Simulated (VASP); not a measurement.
Level of theory: PBEsol GGA, VASP's PBE PAW potentials (set 64) (plane waves; VASP 6.6.1).

Gaps are without spin-orbit coupling.

Q: Order these relaxed crystals by band gap, smallest first: ZrO2, P4_2/nmc (137); SrF2, Fm-3m (225); CsPbI3, Pm-3m (221); GeO2, P3_221 (154).

A: CsPbI3, Pm-3m (221) (1.12 eV), GeO2, P3_221 (154) (3.37 eV), ZrO2, P4_2/nmc (137) (3.98 eV), SrF2, Fm-3m (225) (6.85 eV)
